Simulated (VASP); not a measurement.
VASP runs on Dy (hcp) share one base input (PBE GGA, plane waves, VASP's PBE PAW potentials (set 64)) and change the settings named in each case.

### KPOINTS
```
Automatic
0
Gamma
11 11 6
0 0 0
```

POSCAR:
```
Dy
1.0
  1.7893940000  -3.1207340000   0.0000000000
  1.7893940000   3.1207340000   0.0000000000
  0.0000000000   0.0000000000   5.5930390000
Dy
2
Cartesian
  1.7893940000   1.0402467472   1.3982597500
  1.8874921579  -1.0402467472   4.1947792500
```

### INCAR
```
SYSTEM = Dy
PREC = Accurate; ENCUT = 400; LREAL = F
LASPH = T
EDIFF = 1E-6; NELM = 100; ALGO = Normal
LMAXMIX = 6
ISMEAR = 1; SIGMA = 0.1
GGA = PE
ISIF = 2
LWAVE = F; LCHARG = F
```

POTCAR, in this order: Dy_3 (PBE.64 set). Program: vasp_std.

| change | E(σ→0) (eV/atom) | pressure (GPa) | −TS (eV) | electronic steps |
|---|---|---|---|---|
| base run | -4.5322 | 0.89 | 0.0018 | 11 |
| EDIFF = 1E-2 | … | … | … | 6 |
| EDIFF = 1E-3 | -4.5322 | 1.21 | 0.0018 | 8 |
| EDIFF = 1E-4 | -4.5322 | 0.84 | 0.0018 | 9 |
| EDIFF = 1E-5 | -4.5322 | 0.93 | 0.0018 | 10 |
| EDIFF = 1E-8 | -4.5322 | 0.88 | 0.0018 | 14 |

Q: Some entries are withheld; supply them.

A: 
- EDIFF = 1E-2, E(σ→0) (eV/atom): -4.5278
- EDIFF = 1E-2, pressure (GPa): -2.96
- EDIFF = 1E-2, −TS (eV): 0.0019

The 4f electrons are frozen in the core of the lanthanide potential, so the 4f levels and their magnetism are missing.

Left out are runs that ran out of time, are held back, or changed the cell or the kind of run, fixed moments of cells without a moment, rows past the twelfth, gaps on odd meshes, pressures of charged cells and columns that move by less than the noise.

The crystal is elemental Dy, a metal, in the hcp structure. The cell was not relaxed at this level, it is distorted from the ideal structure.
